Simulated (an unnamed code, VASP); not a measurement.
## AlAs (buckled honeycomb sheet of AlAs): VASP beside the unnamed code

One calculation is typed for both programs; each brings its own data sets. How far apart do they land? The structure shown is the end of the unnamed-code relaxation below.

Method: plane waves, with VASP 6.6.1 beside it; PBE, in the unnamed code.

### 1. Set-up

The cell holds 2 atoms: 1 Al and 1 As. Its edges and angles: a = 4.059 Å, b = 4.059 Å, c = 13.600 Å, α = 90.0°, β = 90.0°, γ = 120.0°. As first built, before any earlier steps moved the atoms or strained the cell (in the runner's words): own sheet built from covalent radii; start for a relaxation. Vacuum lies along c.

### 2. The unnamed code: relaxation, PBE

The unnamed code runs on its default PAW (the set named soft_2) files.

This run makes the geometry at which the two programs are then compared.

File input.yaml:

```yaml
crystal:
  lattice:
    - [4.0592050249, 0.0, 0.0]
    - [-2.0296025124, 3.5153746707, 0.0]
    - [0.0, 0.0, 13.6]
  atoms:
    - { symbol: Al, position: [0.3333333333, 0.6666666667, 0.5163179103] }
    - { symbol: As, position: [0.6666666667, 0.3333333333, 0.4836820897] }
kpoints:
  mp_grid: { grid: [7, 7, 1] }
scf:
  occupations: { method: fermi_dirac, width: 0.05 }
  max_iter: 100
hamiltonian:
  xc: pbe
relax:
  adjacent_minimum: "off"
  f_tol: 0.01
  max_steps: 60
  cell: { fix: [c, alpha, beta] }
```

On the command line:

```
dft run input.yaml --threads 4 --pin off --max-ram 10240MiB --backend cpu --events-out ev --progress --plain --runs-dir out
```

Numbers of over 12 decimals in the logs are rounded to 6 here.

What it wrote:

```text
Engine: dft, aarch64-unknown-linux-gnu
Pseudopotentials: kind: paw
Pseudopotential: Al, paw, valence charge 3, recommended cutoff 420 eV (normal), Al.paw
Pseudopotential: As, paw, valence charge 15, recommended cutoff 420 eV (normal), As.paw
Functional definition: PBE
  parameter kappa = 0.804
  parameter beta = 0.066725
  exchange = pbe_x(kappa = kappa, mu = beta*pi^2/3)
  correlation = pbe_c(beta = beta)
Crystal: 2 atoms, lattice volume = 194.067 Å³
Basis set: ecut = 420 eV, 3789 PW (Γ), exchange–correlation on 60×60×192 points (8 copies of the dense FFT grid, shifted against one another)
Bands: 13, of which v1, the nominal top of the filled ones, is band 9 counted from 1 (8 counted from 0)
Symmetry: 6 space group operations
Space group: P3m1 (ITA 156), of the structure as read, at distance tolerance 5.8e-5 Å
k-points: 8 of 49 (time reversal used)
Non-local potential: Al, projectors of the file, l = 0: 2, l = 1: 2, l = 2: 1
Non-local potential: As, projectors of the file, l = 0: 2, l = 1: 2, l = 2: 3, l = 3: 1
PAW form: soft (Blöchl's): semilocal exchange-correlation on the pseudo side does not see the compensation charge
PAW one-centre angular grid: Al, 110 points (default); XC on 64 Gauss nodes
PAW one-centre angular grid: As, 590 points (default); XC on 64 Gauss nodes
Initial density: superposition of atomic densities (neutral atoms: chi_scale 0, normalization atom), corrected by the library's trained network
Initial wavefunctions: pseudopotential atomic-orbital guess
Functional: x = pbe(κ = 0.804, μ = 0.219515), c = pbe(β = 0.066725)
SCF iter   1: F=—  HF=-5393.605807 eV  |F-HF|=—  |Δ(HF+E_count)|=         —  Δρ=1.95e-3  dr2=1.30e-2  ethr=1.77e-3  ⟨swp⟩=6.6  Hψ=718  notcnv=0
preconditioner: auto → none  [insulator: Δε(μ)=1.815 eV  Ē_g=8.635 eV  σ=0.050 eV  W_gap=1.00  n_scr=12 (ndim 8)  ℏωp=7.5 eV  f_vac=0.657  D(μ)=0.00/eV (n_scr^D=0)  ε∞_Penn≈1.8]
SCF iter   2: F=—  HF=-5393.606057 eV  |F-HF|=—  |Δ(HF+E_count)|=   2.50e-4  Δρ=7.10e-4  dr2=1.22e-3  ethr=7.22e-5  ⟨swp⟩=2.4  Hψ=222  notcnv=0
SCF iter   3: F=—  HF=-5393.607218 eV  |F-HF|=—  |Δ(HF+E_count)|=   1.16e-3  Δρ=2.83e-4  dr2=3.58e-4  ethr=6.80e-6  ⟨swp⟩=2.5  Hψ=171  notcnv=0
SCF iter   4: F=—  HF=-5393.607355 eV  |F-HF|=—  |Δ(HF+E_count)|=   1.37e-4  Δρ=1.29e-4  dr2=1.37e-4  ethr=1.99e-6  ⟨swp⟩=2.2  Hψ=155  notcnv=0
SCF iter   5: F=—  HF=-5393.607363 eV  |F-HF|=—  |Δ(HF+E_count)|=   7.76e-6  Δρ=5.09e-5  dr2=3.80e-6  ethr=7.58e-7  ⟨swp⟩=2.0  Hψ=136  notcnv=0
SCF iter   6: F=—  HF=-5393.607380 eV  |F-HF|=—  |Δ(HF+E_count)|=   1.77e-5  Δρ=9.71e-6  dr2=1.20e-7  ethr=2.11e-8  ⟨swp⟩=2.1  Hψ=153  notcnv=0
SCF iter   7: F=-5393.607381 eV  HF=-5393.607381 eV  |F-HF|=1.34e-8  |Δ(HF+E_count)|=   5.10e-7  Δρ=2.11e-6  dr2=6.80e-9  ethr=5.56e-10  ⟨swp⟩=5.0  Hψ=329  notcnv=0
SCF 1 converged in 7 iterations: F = -5393.607381 eV  dr2 = 6.80e-9
  greatest PAW one-centre occupation: 0.999 electrons in one spin orbital (limit 2), on the As atom at site 1 (counted from 0), in its partial waves of l = 2
relax step   1: F+E_penalty+E_count = -5393.60738081 eV  Δ(F+E_penalty+E_count) = +0.000e0 eV  max|allowed force component| = 5.345e-4 eV/Å  Δτ_max = 0.0000 Å  P = -0.022 GPa  Ω = 194.067 Å³  fix = [c, alpha, beta]  reactions: c -0.002 GPa  (7 SCF iters, dr2 threshold 1.00e-7 eV, accepted)
Initial density: handed on by an earlier stage of this run
Initial wavefunctions: pseudopotential atomic-orbital guess (no wavefunctions were taken with the density)
iter 1 solved again at ethr=2.23e-7 eV; its pass at ethr=3.10e-3 eV (dr2=4.01e-5 eV) is discarded
SCF iter   1: F=—  HF=-5393.607377 eV  |F-HF|=—  |Δ(HF+E_count)|=         —  Δρ=2.19e-6  dr2=6.83e-9  ethr=2.23e-7  ⟨swp⟩=3.4  Hψ=1016  notcnv=0
eigensolver tolerance schedule: the retry pair's looser diagonalisation over-reported the residual by 5873.05 of it (diagonalisation noise at 0.73 of the residual, at the tolerance the schedule requests for it); recorded, not acted on — ethr = c·dr2/N_el stays at c = 1.0e-1
preconditioner: auto → none  [insulator: Δε(μ)=1.828 eV  Ē_g=8.664 eV  σ=0.050 eV  W_gap=1.00  n_scr=12 (ndim 8)  ℏωp=7.5 eV  f_vac=0.655  D(μ)=0.00/eV (n_scr^D=0)  ε∞_Penn≈1.8]
SCF iter   2: F=—  HF=-5393.607381 eV  |F-HF|=—  |Δ(HF+E_count)|=   3.32e-6  Δρ=1.20e-6  dr2=2.36e-9  ethr=3.79e-11  ⟨swp⟩=3.4  Hψ=210  notcnv=0
SCF iter   3: F=—  HF=-5393.607381 eV  |F-HF|=—  |Δ(HF+E_count)|=   4.29e-9  Δρ=4.36e-7  dr2=5.24e-10  ethr=1.31e-11  ⟨swp⟩=2.0  Hψ=136  notcnv=0
SCF iter   4: F=—  HF=-5393.607381 eV  |F-HF|=—  |Δ(HF+E_count)|=  5.57e-10  Δρ=1.83e-7  dr2=3.47e-10  ethr=2.91e-12  ⟨swp⟩=2.0  Hψ=136  notcnv=0
SCF iter   5: F=—  HF=-5393.607381 eV  |F-HF|=—  |Δ(HF+E_count)|=  4.55e-11  Δρ=7.85e-8  dr2=4.17e-11  ethr=1.93e-12  ⟨swp⟩=2.0  Hψ=123  notcnv=0
SCF iter   6: F=-5393.607381 eV  HF=-5393.607381 eV  |F-HF|=2.73e-12  |Δ(HF+E_count)|=  5.46e-12  Δρ=3.41e-8  dr2=3.51e-12  ethr=1.00e-12  ⟨swp⟩=6.0  Hψ=407  notcnv=0
SCF 2 converged in 6 iterations: F = -5393.607381 eV  dr2 = 3.51e-12
relax step   2: F+E_penalty+E_count = -5393.60738081 eV  Δ(F+E_penalty+E_count) = -2.049e-9 eV  max|allowed force component| = 5.514e-4 eV/Å  Δτ_max = 0.0000 Å  P = -0.022 GPa  Ω = 194.067 Å³  fix = [c, alpha, beta]  reactions: c -0.002 GPa  stress off target by 3.18e-2 GPa on what of the cell is left free  SCF on the basis re-selected at this cell (its energy is not comparable with the rows above)  (6 SCF iters)
basis re-selected at this cell: Δ(F+E_penalty+E_count) = -2.049e-9 eV, ΔP = +0.000 GPa vs the last step (what re-selecting the basis moved, of the pressure what is left beyond the Pulay correction that the steps carried, after the strain that the cell walked since its last selection, with what the two solves' SCF thresholds leave and, on support functions, any second-order correction that the steps lacked; it is no m [...]
SCF converged after 6 iterations
Free energy (F): -5393.607381 eV
Harris-Foulkes:  -5393.607381 eV  (|F-HF|=2.73e-12)
Internal energy: -5393.607381 eV  (E = F + TS)
E sigma→0 (E₀):  -5393.607381 eV
Fermi energy:    -1.672581 eV
--- Per-component energies (eV) ---
  E_band       = -420.515378
  E_kinetic    = 124.029084
  E_local      = -5499.974322  (includes V_loc(G=0)·N_el)
  E_nonlocal   = -659.855455
  E_hartree    = 2746.727640
  E_xc         = -117.386733
  E_vxc        = -106.039847  (∫ρ·V_xc dr)
  E_paw        = -2302.850910  (= ΣΔE_a)
  E_vpaw       = 227.869836  (= ΣTr[D̂ρ^β])
  E_aug_tail   = 0.000005  (compensation charges beyond the density's cutoff)
  E_ewald      = 315.703309
  E_smearing   = -0.000000  (= −TS)
  E_closure    = -0.000000  (closes the sum)
  Σ components = -5393.607381   (vs F -5393.607381, Δ=0.00e0)
--- Forces (eV/Å), atoms counted from 1 ---
  atom   1  Al     0.00000000    -0.00000000     0.00055154
  atom   2  As    -0.00000000     0.00000000    -0.00055126
  max |Σ_I F_I| component: 2.77e-7 eV/Å
--- Stress (GPa, compression-positive) ---
       -0.031803      -0.000000      -0.000000
       -0.000000      -0.031803       0.000000
       -0.000000       0.000000      -0.002284
  P = ⅓ Tr σ = -0.0220 GPa (-0.220 kbar)
--- Relaxed structure (1 steps of the walk, 1 accepted, 1 SCFs on fresh bases) ---
  F+E_penalty+E_count = -5393.60738081 eV   max|allowed force component| = 5.514e-4 eV/Å   (the final SCF, on the basis selected at the relaxed cell)
  cell:  # Å, volume = 194.0669 Å³
    - [4.059205, -2.8867648886632528e-11, 0.0]
    - [-2.029603, 3.515375, 0.0]
    - [0.0, 0.0, 13.6]
  atoms:
    - { symbol: Al, position: [0.333333, 0.666667, 0.5163179103] }
    - { symbol: As, position: [0.666667, 0.333333, 0.4836820897] }
```

Elapsed: 1 s, on 4 threads of Arm Neoverse V2, shared host; peak memory 0.4 GiB.

Reading the cycles: dr2 is the Hartree energy of the density residual (eV), the measure of convergence; HF is the Harris–Foulkes estimate of the energy, which meets the free energy F at convergence.

### 3. VASP: single point, PBE

The same cell, functional, mesh and smearing now go to VASP, with its own data sets.

Lines of VASP's logs that name or quote its potential files are left out.

File INCAR:

```
SYSTEM = AlAs
PREC = Accurate
ENCUT = 500
EDIFF = 1E-06
NELM = 120
ISMEAR = -1
SIGMA = 0.05
LREAL = .FALSE.
ALGO = Normal
GGA = PE
NBANDS = 10
LORBIT = 11
LWAVE = .FALSE.
LCHARG = .FALSE.
ISIF = 2
LASPH = .TRUE.
GGA_COMPAT = .FALSE.
EFERMI = MIDGAP
```

File POSCAR:

```
AlAs
1.0
    4.0592050249      0.0000000000      0.0000000000
   -2.0296025124      3.5153746707      0.0000000000
    0.0000000000      0.0000000000     13.6000000000
Al As
1 1
Direct
    0.3333333333      0.6666666667      0.5163179103
    0.6666666667      0.3333333333      0.4836820897
```

File KPOINTS:

```
Automatic mesh
0
Gamma
7 7 1
0 0 0
```

The projector-augmented-wave data sets are Al and As (PBE family, release 64).

On the command line:

```
mpirun -np 1 vasp_std
```

What it wrote:

```text
[banner, memory and clock lines left out]
running    1 mpi-ranks, on    1 nodes
 distrk:  each k-point on    1 cores,    1 groups
 distr:  one band on    1 cores,    1 groups

 POSCAR found type information on POSCAR AlAs
 POSCAR found :  2 types and       2 ions
 LDA part: xc-table for (Slater+PW92), standard interpolation
 POSCAR, INCAR and KPOINTS ok, starting setup
 FFT: planning ... GRIDC
 FFT: planning ... GRID_SOFT
 FFT: planning ... GRID
 WAVECAR not read
 entering main loop
       N       E                     dE             d eps       ncg     rms          rms(c)
DAV:   1     0.335348944034E+02    0.33535E+02   -0.22343E+03   160   0.496E+02
DAV:   2    -0.503812550652E+01   -0.38573E+02   -0.37941E+02   206   0.798E+01
DAV:   3    -0.876244325500E+01   -0.37243E+01   -0.37153E+01   206   0.304E+01
DAV:   4    -0.885515162551E+01   -0.92708E-01   -0.92696E-01   232   0.566E+00
DAV:   5    -0.885556566131E+01   -0.41404E-03   -0.41402E-03   222   0.424E-01    0.344E+00
DAV:   6    -0.845822011638E+01    0.39735E+00   -0.97334E-01   204   0.324E+00    0.188E+00
DAV:   7    -0.839105514576E+01    0.67165E-01   -0.29177E-01   242   0.199E+00    0.764E-01
DAV:   8    -0.838136358859E+01    0.96916E-02   -0.28482E-02   236   0.772E-01    0.163E-01
DAV:   9    -0.838032423570E+01    0.10394E-02   -0.30585E-03   238   0.249E-01    0.936E-02
DAV:  10    -0.837892900255E+01    0.13952E-02   -0.86097E-04   242   0.128E-01    0.304E-02
DAV:  11    -0.837834659919E+01    0.58240E-03   -0.60804E-04   206   0.915E-02    0.338E-02
DAV:  12    -0.837886438235E+01   -0.51778E-03   -0.39221E-04   174   0.829E-02    0.151E-02
DAV:  13    -0.837902921545E+01   -0.16483E-03   -0.38917E-05   196   0.298E-02    0.101E-02
DAV:  14    -0.837948207575E+01   -0.45286E-03   -0.54260E-05   196   0.295E-02    0.984E-03
DAV:  15    -0.837954713490E+01   -0.65059E-04   -0.35752E-06   238   0.838E-03    0.437E-03
DAV:  16    -0.837970245676E+01   -0.15532E-03   -0.17060E-05   182   0.138E-02    0.171E-03
DAV:  17    -0.837971719731E+01   -0.14741E-04   -0.12809E-06   204   0.368E-03    0.581E-04
DAV:  18    -0.837972489129E+01   -0.76940E-05   -0.65665E-07   200   0.250E-03    0.552E-04
DAV:  19    -0.837972624806E+01   -0.13568E-05   -0.95330E-08   206   0.101E-03    0.324E-04
DAV:  20    -0.837972683847E+01   -0.59041E-06   -0.78168E-08   208   0.881E-04
   1 F= -.83797268E+01 E0= -.83797268E+01  d E =-.242869E-08
```

Parts of OUTCAR (step 3):

```text
ion  position               nearest neighbor table
   1  0.333  0.667  0.516-   2 2.39   2 2.39   2 2.39
   2  0.667  0.333  0.484-   1 2.39   1 2.39   1 2.39

  LATTYP: Found a hexagonal cell.
 ALAT       =     4.0592050249
 C/A-ratio  =     3.3504097272

 Subroutine GETGRP returns: Found  6 space group operations
 (whereof  6 operations were pure point group operations)

The static configuration has the point symmetry C_3v.

 Found      8 irreducible k-points:

   k-points           NKPTS =      8   k-points in BZ     NKDIM =      8   number of bands    NBANDS=     10

   dimension x,y,z NGX =    30 NGY =   30 NGZ =  100
   dimension x,y,z NGXF=    60 NGYF=   60 NGZF=  200

   ENCUT  =  500.0 eV  36.75 Ry    6.06 a.u.   7.40  7.40 24.80*2*pi/ulx,y,z

   NELECT =       8.0000    total number of electrons

 k-points in reciprocal lattice and weights: Automatic mesh
   0.00000000  0.00000000  0.00000000       0.020
   0.14285714  0.00000000  0.00000000       0.122
   0.28571429 -0.00000000  0.00000000       0.122
   0.42857143  0.00000000  0.00000000       0.122
   0.14285714  0.14285714  0.00000000       0.122
   0.28571429  0.14285714  0.00000000       0.245
   0.42857143  0.14285714  0.00000000       0.122
   0.28571429  0.28571429  0.00000000       0.122

 average (electrostatic) potential at core
       1 -83.3512       2 -56.3879

 E-fermi :  -2.2530

 k-point     1 :       0.0000    0.0000    0.0000
  band No.  band energies     occupation
      1     -13.9283      2.00000
      2      -5.1107      2.00000
      3      -3.6525      2.00000
      4      -3.6525      2.00000
      5      -1.3870      0.00000
      6       0.6865      0.00000
      7       1.6360      0.00000
      8       1.6360      0.00000
      9       2.1433      0.00000
    ...

 k-point     2 :       0.1429    0.0000    0.0000
  band No.  band energies     occupation
      1     -13.7692      2.00000
      2      -5.2642      2.00000
      3      -4.6259      2.00000
      4      -3.9160      2.00000
      5      -0.5007      0.00000
      6       0.8429      0.00000
      7       1.6892      0.00000
      8       2.2896      0.00000
      9       2.3190      0.00000
    ...

 k-point     3 :       0.2857   -0.0000    0.0000
  band No.  band energies     occupation
      1     -13.3490      2.00000
      2      -6.8585      2.00000
      3      -4.3868      2.00000
      4      -4.2539      2.00000
      5      -0.4802      0.00000
      6       0.4446      0.00000
      7       2.0709      0.00000
      8       3.1329      0.00000
      9       3.4893      0.00000
    ...

  Total        0.0242530      0.0242530     -0.0018248      0.0000000      0.0000000      0.0000000
  in kB        0.2002280      0.2002280     -0.0150652      0.0000000      0.0000000      0.0000000
  external PRESSURE =       0.1284636 kB  Pullay stress =       0.0000000 kB

  energy-cutoff  :      500.00
  volume of cell :      194.07
      direct lattice vectors                 reciprocal lattice vectors
     4.059205025  0.000000000  0.000000000     0.246353656  0.142232350  0.000000000
    -2.029602512  3.515374671  0.000000000     0.000000000  0.284464700  0.000000000
     0.000000000  0.000000000 13.600000000     0.000000000  0.000000000  0.073529412

 POSITION                                       TOTAL-FORCE (eV/Angst)
 -----------------------------------------------------------------------------------
     -0.00000      2.34358      7.02192        -0.000000     -0.000000      0.005410
      2.02960      1.17179      6.57808         0.000000      0.000000     -0.005410
 -----------------------------------------------------------------------------------
    total drift:                               -0.000000      0.000000     -0.000016

  FREE ENERGIE OF THE ION-ELECTRON SYSTEM (eV)
  ---------------------------------------------------
  free  energy   TOTEN  =        -8.3797268385 eV

  energy  without entropy=       -8.3797268360  energy(sigma->0) =       -8.37972684

 total charge
# of ion       s       p       d       tot
------------------------------------------
    1        0.429   0.344   0.000   0.773
    2        1.206   1.634   0.019   2.859
--------------------------------------------------
tot          1.635   1.978   0.019   3.632

[... 3 further parts left out ...]
```

### 4. Side by side

Known differences besides the potentials themselves: the data sets hold 18 valence electrons in the unnamed code (on its default PAW (the set named soft_2) files) and 8 in VASP; the cutoff is 420 eV in the unnamed code and 500 eV in VASP; the unnamed code's pressure holds a Pulay correction, VASP's none. Total energies have different zeros and are not compared.

Both answers:

```
              quantity  unnamed  VASP  difference
        pressure (GPa)   -0.02   0.01       -0.03
gap on the k mesh (eV)   1.828  1.826      +0.002
```

The largest component of a force difference here is 5 meV/Å. A gap on the mesh is an upper bound, since the band edges may lie between its points. Where the cell holds vacuum, a pressure given here is an average over it and none of the material.

### 5. What came out

| Property | Result |
| --- | --- |
| difference in gap on the k mesh (single point, PBE) | 0.0024 eV |

The difference in gap on the k mesh is 0.0024 eV (single point, PBE), within the 0.08 eV picked in this series as the mark of a large difference. The data sets hold unlike numbers of valence electrons (18 in the unnamed code and 8 in VASP), so part of the differences may come from the potentials. How closely two codes agree says nothing of how well the functional describes the real material.

[Lines on the potential files, build, host, timing and source positions are cut from VASP's logs without a mark.]

[Logs are printed without paths, hosts, clocks, repeated set-up lines and the standing remarks that a program may print on its own settings, such as how far it seeks lower states.]

[Hosts, paths, dates, database ids (printed as entryN), source tags and the programs' standing remarks are cut or masked in the printed files.]

[VASP runs that did not converge can be left out without a line of their own.]
